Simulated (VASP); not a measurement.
All values below come from revTPSS meta-GGA, VASP's PBE PAW potentials (set 64) (plane waves; VASP).

VASP ran on this input.

POSCAR:
```
Li
1
   -1.6895578859     1.6895578859     1.6895578859
    1.6895578859    -1.6895578859     1.6895578859
    1.6895578859     1.6895578859    -1.6895578859
Li
1
Direct
  0.0000000000   0.0000000000   0.0000000000
```

INCAR:
```
SYSTEM = Li
PREC = Accurate
ENCUT = 520
EDIFF = 1E-7
NELM = 100
ALGO = Normal
LREAL = .FALSE.
LASPH = .TRUE.
ISMEAR = 1
SIGMA = 0.1
METAGGA = RTPSS
LMIXTAU = .TRUE.
LWAVE = .FALSE.
LCHARG = .FALSE.
ISIF = 2
```

### KPOINTS
```
Automatic mesh
0
Gamma
15 15 15
0 0 0
```

POTCAR, in this order: Li_sv (PBE.64 set). Program: vasp_std.

Output of the run:

File OSZICAR:
```
       N       E                     dE             d eps       ncg     rms          rms(c)
DAV:   1     0.441958114701E+02    0.44196E+02   -0.19647E+06  1200   0.760E+06
DAV:   2     0.388731180844E+02   -0.53227E+01   -0.49924E+01  1200   0.399E+04
DAV:   3     0.987868758898E+00   -0.37885E+02   -0.37587E+02  2400   0.916E+02
DAV:   4    -0.175068379226E+01   -0.27386E+01   -0.25407E+01  2370   0.801E+02
DAV:   5    -0.216137913125E+01   -0.41070E+00   -0.40349E+00  1800   0.269E+03    0.205E+00
DAV:   6    -0.278444381882E+01   -0.62306E+00   -0.13878E+01  1765   0.352E+01    0.114E+00
DAV:   7    -0.272787581258E+01    0.56568E-01   -0.12955E+00  1540   0.101E+01    0.150E-01
DAV:   8    -0.268076939630E+01    0.47106E-01   -0.15399E-01  1920   0.369E+00    0.289E-01
DAV:   9    -0.272766010765E+01   -0.46891E-01   -0.29234E-02  1475   0.254E+00    0.148E-01
DAV:  10    -0.252545478684E+01    0.20221E+00   -0.71799E-01  1200   0.142E+01    0.558E-02
DAV:  11    -0.262485706040E+01   -0.99402E-01   -0.61632E-01  1200   0.109E+01    0.122E-01
DAV:  12    -0.268704564898E+01   -0.62189E-01   -0.90765E-02  1200   0.397E+00    0.459E-02
DAV:  13    -0.268706568724E+01   -0.20038E-04   -0.16506E-03  1375   0.625E-01    0.287E-02
DAV:  14    -0.268701135651E+01    0.54331E-04   -0.29308E-05  1715   0.720E-02    0.301E-02
DAV:  15    -0.268711361522E+01   -0.10226E-03   -0.35907E-06  1340   0.207E-02    0.276E-02
DAV:  16    -0.268738174891E+01   -0.26813E-03   -0.62768E-04  1585   0.454E-01    0.552E-02
DAV:  17    -0.268729579746E+01    0.85951E-04   -0.71049E-04  1560   0.353E-01    0.419E-02
DAV:  18    -0.268757778407E+01   -0.28199E-03   -0.14924E-03  1420   0.539E-01    0.367E-02
DAV:  19    -0.268764308387E+01   -0.65300E-04   -0.22911E-04  1220   0.155E-01    0.148E-02
DAV:  20    -0.268761933071E+01    0.23753E-04   -0.29764E-05  1380   0.698E-02    0.248E-03
DAV:  21    -0.268763909909E+01   -0.19768E-04   -0.95513E-06  1210   0.430E-02    0.149E-03
DAV:  22    -0.268763588244E+01    0.32166E-05   -0.14228E-06  1200   0.149E-02    0.449E-03
DAV:  23    -0.268763802795E+01   -0.21455E-05   -0.24839E-06  1210   0.253E-02    0.570E-03
DAV:  24    -0.268764080424E+01   -0.27763E-05   -0.30520E-07  1240   0.699E-03    0.566E-03
DAV:  25    -0.268764261409E+01   -0.18099E-05   -0.57332E-07  1255   0.947E-03    0.531E-03
DAV:  26    -0.268764458888E+01   -0.19748E-05   -0.20404E-07  1215   0.763E-03    0.422E-03
DAV:  27    -0.268764588560E+01   -0.12967E-05   -0.33500E-07  1445   0.915E-03    0.323E-03
DAV:  28    -0.268764752521E+01   -0.16396E-05   -0.49161E-07  1315   0.110E-02    0.232E-03
DAV:  29    -0.268764803094E+01   -0.50573E-06   -0.18669E-07  1585   0.699E-03    0.152E-03
DAV:  30    -0.268764825158E+01   -0.22065E-06   -0.63740E-08  1185   0.413E-03    0.110E-03
DAV:  31    -0.268764837377E+01   -0.12218E-06   -0.69880E-08  1190   0.416E-03    0.816E-04
DAV:  32    -0.268764844749E+01   -0.73725E-07   -0.10473E-07  1560   0.443E-03
   1 F= -.26876484E+01 E0= -.26876171E+01  d E =-.940820E-04
```

**OUTCAR**
```
------------------------ aborting loop because EDIFF is reached ----------------------------------------
  FORCE on cell =-STRESS in cart. coord.  units (eV):
  Direction    XX          YY          ZZ          XY          YZ          ZX
  --------------------------------------------------------------------------------------
  Total        0.0052295      0.0052295      0.0052295      0.0000000     -0.0000000     -0.0000000
  in kB        0.4342986      0.4342986      0.4342986      0.0000000     -0.0000000     -0.0000000
  external PRESSURE =       0.4342986 kB  Pullay stress =       0.0000000 kB
  volume of cell :       19.29
      direct lattice vectors                 reciprocal lattice vectors
    -1.689557886  1.689557886  1.689557886     0.000000000  0.295935407  0.295935407
     1.689557886 -1.689557886  1.689557886     0.295935407  0.000000000  0.295935407
     1.689557886  1.689557886 -1.689557886     0.295935407  0.295935407  0.000000000
 POSITION                                       TOTAL-FORCE (eV/Angst)
 -----------------------------------------------------------------------------------
      0.00000      0.00000      0.00000        -0.000000      0.000000     -0.000000
 -----------------------------------------------------------------------------------
    total drift:                               -0.000000     -0.000000      0.000000
  FREE ENERGIE OF THE ION-ELECTRON SYSTEM (eV)
  ---------------------------------------------------
  free  energy   TOTEN  =        -2.6876484475 eV

  energy  without entropy=       -2.6875543655  energy(sigma->0) =       -2.68761709
```
(Selected blocks of OUTCAR.)

**OUTCAR**
```
 val. band max:        0.7703267608   @ k =  -0.3333   0.3333   0.2667

 cond. band min:       0.8472779060   @ k =   0.2000   0.2000   0.1333


 Fermi energy:         0.8471993779

 k-point     1 :       0.0000    0.0000    0.0000
  band No.  band energies     occupation
      1     -47.0730      2.00000
      2      -2.9126      2.00000
      3      16.1600      0.00000
      4      16.1600      0.00000
      5      16.1601      0.00000

 k-point     2 :       0.0667    0.0000    0.0000
  band No.  band energies     occupation
      1     -47.0725      2.00000
      2      -2.8253      2.00000
      3      15.5318      0.00000
      4      15.6973      0.00000
      5      15.9953      0.00000

 k-point     3 :       0.1333    0.0000    0.0000
  band No.  band energies     occupation
      1     -47.0694      2.00000
      2      -2.5613      2.00000
      3      13.7560      0.00000
      4      14.7643      0.00000
      5      15.5368      0.00000

 k-point     4 :       0.2000    0.0000    0.0000
  band No.  band energies     occupation
      1     -47.0657      2.00000
      2      -2.1223      2.00000
      3      11.5254      0.00000
      4      13.8124      0.00000
      5      14.9121      0.00000

 k-point     5 :       0.2667    0.0000    0.0000
  band No.  band energies     occupation
      1     -47.0613      2.00000
      2      -1.5108      2.00000
      3       9.3234      0.00000
      4      12.9946      0.00000
      5      14.2808      0.00000

 k-point     6 :       0.3333    0.0000    0.0000
  band No.  band energies     occupation
      1     -47.0569      2.00000
      2      -0.7405      2.00000
      3       7.3126      0.00000
      4      12.3618      0.00000
      5      13.7508      0.00000

 k-point     7 :       0.4000    0.0000    0.0000
  band No.  band energies     occupation
      1     -47.0540      2.00000
      2       0.1374      2.00000
      3       5.5916      0.00000
...
```

The crystal is Li in the bcc structure, a metal: the space between the band edges printed above comes from the finite k-mesh and isn't a band gap. It was relaxed first, which changed the volume by -9 %.
